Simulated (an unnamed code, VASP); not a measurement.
## Two plane-wave programs on In2Co3S2

File INCAR:

```
SYSTEM = In2Co3S2
PREC = Accurate
ENCUT = 520
EDIFF = 1E-7
ISMEAR = -1
SIGMA = 0.1
LREAL = .FALSE.
LASPH = .TRUE.
NELM = 100
ALGO = Fast
ISIF = 2
LWAVE = .FALSE.
LCHARG = .TRUE.
GGA = PE
LELF = .TRUE.
LVHAR = .TRUE.
NBANDS = 42
```

The input KPOINTS:

```
Automatic mesh
0
G
  5 3 4
  0 0 0
```

POSCAR

```
In2Co3S2
1.0
    4.1088190000      0.1234190000      0.3629450000
    0.4773790000      5.7382470000      0.7250220000
   -0.0866700000      0.2205060000      5.0072940000
In Co S
2 3 2
Direct
    0.3502410000      0.0496910000      0.3489920000
    0.4845830000      0.3195790000      0.8362680000
    0.8909280000      0.7581860000      0.5235490000
    0.3901430000      0.8009230000      0.8586650000
    0.3866240000      0.5150290000      0.3157860000
    0.9353070000      0.5292610000      0.9914740000
    0.8732940000      0.9712780000      0.0550300000
```

Input for the unnamed code:

```yaml
crystal:
  lattice:
    - [4.108819, 0.123419, 0.362945]
    - [0.477379, 5.738247, 0.725022]
    - [-0.08667, 0.220506, 5.007294]
  atoms:
    - { symbol: In, position: [0.350241, 0.049691, 0.348992] }
    - { symbol: Co, position: [0.890928, 0.758186, 0.523549] }
    - { symbol: Co, position: [0.390143, 0.800923, 0.858665] }
    - { symbol: Co, position: [0.386624, 0.515029, 0.315786] }
    - { symbol: S, position: [0.935307, 0.529261, 0.991474] }
    - { symbol: S, position: [0.873294, 0.971278, 0.05503] }
    - { symbol: In, position: [0.484583, 0.319579, 0.836268] }
kpoints:
  mp_grid: { grid: [5, 3, 4], shift: [0.0, 0.0, 0.0] }
magnetization:
  spin_polarized: false
scf:
  occupations: { method: fermi_dirac }
  lower_state_search: "off"
  max_iter: 200
hamiltonian:
  pseudopotentials: { kind: paw }
  xc: pbe
basis:
  ecutwfc: 420
  fft_grid_basis: typed
output:
  forces: true
  stress: true
  eigenvalues: true
  bader: true
  populations: true
  elf: true
  write_potential: true
  volumetric_format: npy
  dos:
    e_range: [-12, 8]
    de: 0.05
    projected: { site_lists: { Co: [Co], In: [In], S: [S] } }
checkpoint:
  read: saved_state
```

The cell was built by a generator and needn't be a form met in nature.

Alike in both runs: task single point; functional PBE; k mesh 5 × 3 × 4; no spin polarisation.

```csv
,VASP,unnamed code
version,VASP 6.6.1,unnamed code
potentials or method,"VASP PAW PBE potentials, release 64 (In_d, Co, S)",PAW plane waves
plane-wave cutoff (eV),520,420
occupations,"fermi-dirac, width 0.1 eV",fermi-dirac
valence electrons in the cell,65,89
```

```tsv
	VASP	unnamed code	unnamed code less VASP
rms of the force components (eV/Å)	0.848	0.848	+0.0007
```

The two sets of potentials don't hold the same shells in valence.

Caveats: the k mesh is coarse (spacing up to 0.37 Å⁻¹), so the values aren't converged; the run has no spin polarisation. With open d or f shells a metallic result of PBE can be an artefact of self-interaction; +U or a hybrid may open a gap. Spin polarisation is off, so any magnetic state and its effect on volume and gap are missing.
